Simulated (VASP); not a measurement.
Output of a VASP run:

OSZICAR:
```
...
       N       E                     dE             d eps       ncg     rms          rms(c)
DAV:   1    -0.108533310622E+02    0.36160E-01   -0.53934E+01  1326   0.621E+01    0.107E+00
DAV:   2    -0.109065312222E+02   -0.53200E-01   -0.61351E-01  1434   0.773E+00    0.476E-01
DAV:   3    -0.109056484255E+02    0.88280E-03   -0.42469E-03  1557   0.835E-01    0.232E-01
DAV:   4    -0.109054364400E+02    0.21199E-03   -0.66509E-04  1378   0.288E-01    0.114E-01
DAV:   5    -0.109054460885E+02   -0.96485E-05   -0.24819E-04  1416   0.166E-01    0.267E-02
DAV:   6    -0.109054515121E+02   -0.54236E-05   -0.36174E-05  1424   0.569E-02    0.111E-02
DAV:   7    -0.109054531538E+02   -0.16417E-05   -0.36752E-06  1457   0.215E-02    0.297E-03
DAV:   8    -0.109054532196E+02   -0.65835E-07   -0.44524E-07   898   0.594E-03
   3 F= -.10905453E+02 E0= -.10905453E+02  d E =-.346937E-01
       N       E                     dE             d eps       ncg     rms          rms(c)
DAV:   1    -0.109054074773E+02    0.45677E-04   -0.91196E-02  1326   0.253E+00    0.397E-02
DAV:   2    -0.109054867337E+02   -0.79256E-04   -0.92791E-04  1470   0.279E-01    0.110E-02
DAV:   3    -0.109054859459E+02    0.78782E-06   -0.40231E-06  1557   0.209E-02
   4 F= -.10905486E+02 E0= -.10905486E+02  d E =-.347264E-01
       N       E                     dE             d eps       ncg     rms          rms(c)
DAV:   1    -0.109054596873E+02    0.27046E-04   -0.28366E-01  1326   0.490E+00    0.702E-02
DAV:   2    -0.109059150109E+02   -0.45532E-03   -0.47697E-03  1430   0.623E-01    0.324E-02
DAV:   3    -0.109059037657E+02    0.11245E-04   -0.14136E-05  1557   0.463E-02    0.212E-02
DAV:   4    -0.109058973785E+02    0.63872E-05   -0.19846E-05  1450   0.524E-02    0.296E-03
DAV:   5    -0.109058978846E+02   -0.50604E-06   -0.47658E-06  1328   0.181E-02
   5 F= -.10905898E+02 E0= -.10905898E+02  d E =-.411939E-03
       N       E                     dE             d eps       ncg     rms          rms(c)
DAV:   1    -0.109052175472E+02    0.67983E-03   -0.58163E-01  1326   0.702E+00    0.101E-01
DAV:   2    -0.109061538015E+02   -0.93625E-03   -0.98072E-03  1425   0.892E-01    0.465E-02
DAV:   3    -0.109061309042E+02    0.22897E-04   -0.29469E-05  1562   0.670E-02    0.303E-02
DAV:   4    -0.109061179658E+02    0.12938E-04   -0.39810E-05  1449   0.742E-02    0.463E-03
DAV:   5    -0.109061190187E+02   -0.10529E-05   -0.96128E-06  1341   0.258E-02    0.362E-03
DAV:   6    -0.109061189973E+02    0.21344E-07   -0.70708E-08   669   0.366E-03
   6 F= -.10906119E+02 E0= -.10906119E+02  d E =-.633051E-03
       N       E                     dE             d eps       ncg     rms          rms(c)
DAV:   1    -0.109061178390E+02    0.11796E-05   -0.67540E-04  1334   0.240E-01    0.335E-03
DAV:   2    -0.109061189661E+02   -0.11270E-05   -0.11760E-05  1440   0.308E-02    0.157E-03
DAV:   3    -0.109061189378E+02    0.28263E-07   -0.31550E-08   676   0.224E-03
   7 F= -.10906119E+02 E0= -.10906119E+02  d E =-.632992E-03
       N       E                     dE             d eps       ncg     rms          rms(c)
DAV:   1    -0.109061179884E+02    0.97771E-06   -0.15618E-02  1328   0.107E+00    0.165E-02
DAV:   2    -0.109061325960E+02   -0.14608E-04   -0.16837E-04  1424   0.121E-01    0.486E-03
DAV:   3    -0.109061324139E+02    0.18209E-06   -0.67300E-07  1099   0.916E-03
   8 F= -.10906132E+02 E0= -.10906132E+02  d E =-.134761E-04
```

**OUTCAR**
```
------------------------ aborting loop because EDIFF is reached ----------------------------------------
  FORCE on cell =-STRESS in cart. coord.  units (eV):
  Direction    XX          YY          ZZ          XY          YZ          ZX
  --------------------------------------------------------------------------------------
  Total       -0.0863867     -0.0868113     -0.0862916     -0.0010376      0.0000000      0.0000000
  in kB       -3.3315825     -3.3479589     -3.3279167     -0.0400145      0.0000000      0.0000000
  external PRESSURE =      -3.3358194 kB  Pullay stress =       0.0000000 kB
  volume of cell :       41.54
      direct lattice vectors                 reciprocal lattice vectors
     0.000000000  2.748900000  2.748900000    -0.181890938  0.181890938  0.181890938
     2.748900000  0.000000000  2.748900000     0.181890938 -0.181890938  0.181890938
     2.748900000  2.748900000  0.000000000     0.181890938  0.181890938 -0.181890938
 POSITION                                       TOTAL-FORCE (eV/Angst)
 -----------------------------------------------------------------------------------
      0.03918      2.76541      2.74890         0.004354      0.001043      0.000000
      1.41486      1.39120      1.37456        -0.002177     -0.000521     -0.000838
      4.16376      4.14010      4.12324        -0.002177     -0.000521      0.000838
 -----------------------------------------------------------------------------------
    total drift:                               -0.001542     -0.000081     -0.000002
  FREE ENERGIE OF THE ION-ELECTRON SYSTEM (eV)
  ---------------------------------------------------
  free  energy   TOTEN  =       -10.9061324139 eV

  energy  without entropy=      -10.9061324139  energy(sigma->0) =      -10.90613241

 reached required accuracy - stopping structural energy minimisation
```
(Selected blocks of OUTCAR.)

**POSCAR**
```
CdF2
1
    0.0000000000     2.7489000000     2.7489000000
    2.7489000000     0.0000000000     2.7489000000
    2.7489000000     2.7489000000     0.0000000000
Cd F
1 2
Direct
 -0.0127323657   0.0127323657   0.0309214595
  0.2500000000   0.2500000000   0.2500000000
  0.7500000000   0.7500000000   0.7500000000
```

Problem. Write an INCAR and KPOINTS that could have produced this output.

Solution. One answer among several that fit: the input of the run itself, PBE GGA, plane waves, VASP's PBE PAW potentials (set 64).

File KPOINTS:
```
kpoints
0
gamma
 5 5 5
```

**INCAR**
```
ALGO = Normal
EDIFF = 1E-6
EDIFFG = -0.01
ENCUT = 520
GGA = PE
IBRION = 2
ISIF = 2
ISMEAR = 0
LASPH = .True.
LCHARG = .False.
LMAXMIX = 4
LREAL = .False.
LWAVE = .False.
NELM = 100
NSW = 40
PREC = Accurate
SIGMA = 0.05
SYSTEM = CdF2
```

POTCAR, in this order: Cd F (PBE.64 set). Program: vasp_std.

The compound is CdF2 in the fluorite structure. In the starting cell atoms are displaced from their ideal sites. This run relaxes the ions in a fixed cell. Symmetry was kept, so distortions that lower it aren't found.
